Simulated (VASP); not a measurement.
Method: optB88-vdW, VASP's PBE PAW potentials (set 64) (plane waves; VASP 6.6.1).

The input files of a VASP run:

INCAR:
```
SYSTEM = CdI2 monolayer
PREC = Normal
ENCUT = 400
EDIFF = 1E-5
NELM = 100
ALGO = Normal
LREAL = .FALSE.
LASPH = .TRUE.
ISMEAR = 0
SIGMA = 0.05
GGA = BO
PARAM1 = 0.1833333333
PARAM2 = 0.22
LUSE_VDW = .TRUE.
AGGAC = 0.0
LMAXMIX = 4
LWAVE = .TRUE.
LCHARG = .FALSE.
NELMIN = 4
IBRION = 2
ISIF = 4
NSW = 50
EDIFFG = -0.03
```

### POSCAR
```
CdI2 monolayer
1.0
  4.2943564019   0.0000000000   0.0000000000
 -2.1471782010   3.7190220360   0.0000000000
  0.0000000000   0.0000000000  19.6078210857
I Cd
2 1
direct
  0.6666670000   0.3333330000   0.4120250000
  0.3333330000   0.6666670000   0.5879750000
  0.0000000000   0.0000000000   0.5000000000
```

File KPOINTS:
```
Automatic
0
G
 12 12 1
0 0 0
```

POTCAR, in this order: I Cd (PBE.64 set). Program: vasp_std.

What VASP printed:

OSZICAR:
```
       N       E                     dE             d eps       ncg     rms          rms(c)
DAV:   1     0.190485306026E+03    0.19049E+03   -0.78901E+03   646   0.910E+02
DAV:   2     0.186162877180E+02   -0.17187E+03   -0.16858E+03   893   0.211E+02
DAV:   3     0.186506622722E+01   -0.16751E+02   -0.16716E+02   713   0.807E+01
DAV:   4     0.147004050702E+01   -0.39503E+00   -0.39497E+00  1029   0.119E+01
DAV:   5     0.146815758872E+01   -0.18829E-02   -0.18829E-02   865   0.873E-01    0.591E+00
DAV:   6     0.182000220422E+01    0.35184E+00   -0.82481E-01   797   0.858E+00    0.506E+00
DAV:   7     0.184554074220E+01    0.25539E-01   -0.29591E-01   879   0.339E+00    0.162E+00
DAV:   8     0.184637465362E+01    0.83391E-03   -0.38372E-02   793   0.215E+00    0.413E-01
DAV:   9     0.184595112463E+01   -0.42353E-03   -0.28285E-03   665   0.519E-01    0.158E-01
DAV:  10     0.184557737107E+01   -0.37375E-03   -0.50497E-04   717   0.196E-01    0.412E-02
DAV:  11     0.184504173094E+01   -0.53564E-03   -0.15112E-04   758   0.830E-02    0.164E-02
DAV:  12     0.184453379349E+01   -0.50794E-03   -0.17562E-04   734   0.739E-02    0.656E-03
DAV:  13     0.184443160024E+01   -0.10219E-03   -0.35815E-05   651   0.482E-02    0.480E-03
DAV:  14     0.184407800790E+01   -0.35359E-03   -0.22979E-04   817   0.707E-02    0.416E-03
DAV:  15     0.184395934467E+01   -0.11866E-03   -0.19186E-04   727   0.875E-02    0.231E-03
DAV:  16     0.184407169264E+01    0.11235E-03   -0.14278E-04   700   0.861E-02    0.175E-03
DAV:  17     0.184402158654E+01   -0.50106E-04   -0.34459E-05   630   0.450E-02    0.993E-04
DAV:  18     0.184396611062E+01   -0.55476E-04   -0.85973E-05   760   0.745E-02    0.141E-03
DAV:  19     0.184394686884E+01   -0.19242E-04   -0.12119E-04   595   0.849E-02    0.898E-04
DAV:  20     0.184383642340E+01   -0.11045E-03   -0.94568E-05   644   0.740E-02    0.124E-03
DAV:  21     0.184381349406E+01   -0.22929E-04   -0.12514E-05   497   0.352E-02    0.186E-03
DAV:  22     0.184380960593E+01   -0.38881E-05   -0.10485E-05   508   0.359E-02
   1 F= 0.18438096E+01 E0= 0.18438096E+01  d E =0.184381E+01
       N       E                     dE             d eps       ncg     rms          rms(c)
DAV:   1     0.184209065570E+01   -0.17228E-02   -0.62770E-02   744   0.178E+00    0.149E-01
DAV:   2     0.184275816806E+01    0.66751E-03   -0.13241E-03   742   0.289E-01    0.903E-02
DAV:   3     0.184312965134E+01    0.37148E-03   -0.64408E-04   654   0.244E-01    0.257E-02
DAV:   4     0.184305254231E+01   -0.77109E-04   -0.36209E-04   646   0.186E-01    0.158E-02
DAV:   5     0.184306766772E+01    0.15125E-04   -0.18231E-05   542   0.422E-02    0.109E-02
DAV:   6     0.184299513049E+01   -0.72537E-04   -0.29908E-05   650   0.652E-02    0.305E-03
DAV:   7     0.184293914894E+01   -0.55982E-04   -0.38971E-05   646   0.769E-02    0.265E-03
DAV:   8     0.184291779736E+01   -0.21352E-04   -0.75680E-05   646   0.106E-01    0.236E-03
DAV:   9     0.184284219199E+01   -0.75605E-04   -0.35501E-05   638   0.625E-02    0.125E-03
DAV:  10     0.184278710556E+01   -0.55086E-04   -0.11793E-05   740   0.349E-02    0.151E-03
DAV:  11     0.184270693338E+01   -0.80172E-04   -0.20876E-05   766   0.532E-02    0.112E-03
DAV:  12     0.184270564452E+01   -0.12889E-05   -0.16576E-05   630   0.465E-02
   2 F= 0.18427056E+01 E0= 0.18427056E+01  d E =-.110396E-02
       N       E                     dE             d eps       ncg     rms          rms(c)
DAV:   1     0.183939285343E+01   -0.33141E-02   -0.19508E-01   654   0.314E+00    0.263E-01
DAV:   2     0.184153743410E+01    0.21446E-02   -0.43027E-03   800   0.516E-01    0.159E-01
DAV:   3     0.184258499451E+01    0.10476E-02   -0.11432E-03   814   0.281E-01    0.448E-02
DAV:   4     0.184261402635E+01    0.29032E-04   -0.20246E-04   856   0.111E-01    0.271E-02
DAV:   5     0.184258164891E+01   -0.32377E-04   -0.11890E-05   589   0.337E-02    0.174E-02
DAV:   6     0.184248954056E+01   -0.92108E-04   -0.26469E-05   548   0.408E-02    0.466E-03
DAV:   7     0.184242090720E+01   -0.68633E-04   -0.46402E-06   613   0.178E-02    0.429E-03
DAV:   8     0.184230514619E+01   -0.11576E-03   -0.17202E-05   602   0.278E-02    0.157E-03
DAV:   9     0.184219979331E+01   -0.10535E-03   -0.19731E-05   817   0.440E-02    0.189E-03
DAV:  10     0.184215978821E+01   -0.40005E-04   -0.27089E-05   848   0.581E-02    0.195E-03
DAV:  11     0.184207689743E+01   -0.82891E-04   -0.37736E-05   711   0.755E-02    0.115E-03
DAV:  12     0.184208366116E+01    0.67637E-05   -0.22789E-05   674   0.437E-02
   3 F= 0.18420837E+01 E0= 0.18420837E+01  d E =-.172594E-02
```

OUTCAR:
```
------------------------ aborting loop because EDIFF is reached ----------------------------------------
  FORCE on cell =-STRESS in cart. coord.  units (eV):
  Direction    XX          YY          ZZ          XY          YZ          ZX
  --------------------------------------------------------------------------------------
  Total       -0.1076630     -0.1076630     -0.1190512      0.0000000      0.0000000     -0.0000000
  in kB       -0.5508342     -0.5508343     -0.6090994      0.0000000      0.0000000     -0.0000000
  external PRESSURE =      -0.5702560 kB  Pullay stress =       0.0000000 kB
  volume of cell :      313.15
      direct lattice vectors                 reciprocal lattice vectors
     4.280844660  0.000000000 -0.000000000     0.233598759  0.134868296  0.000000000
    -2.140422330  3.707320521  0.000000000    -0.000000000  0.269736591  0.000000000
     0.000000000  0.000000000 19.731793795     0.000000000 -0.000000000  0.050679630
  FREE ENERGIE OF THE ION-ELECTRON SYSTEM (eV)
  ---------------------------------------------------
  free  energy   TOTEN  =         1.8420836612 eV

  energy  without entropy=        1.8420836612  energy(sigma->0) =        1.84208366

 reached required accuracy - stopping structural energy minimisation
```
(Selected blocks of OUTCAR.)

### CONTCAR
```
CdI2 monolayer
   1.00000000000000
     4.2808446601242718    0.0000000000002336   -0.0000000000000000
    -2.1404223301117762    3.7073205210111944    0.0000000000000000
     0.0000000000000000    0.0000000000000000   19.7317937947580972
  I               Cd
     2     1
Direct
     0.6666669999999968    0.3333330000000032    0.4115446134979917
     0.3333330000000032    0.6666669999999968    0.5884553865020082
     0.0000000000000000    0.0000000000000000    0.5000000000000000
```

The cell is a sheet with vacuum, built from CdI2 (1T layered).
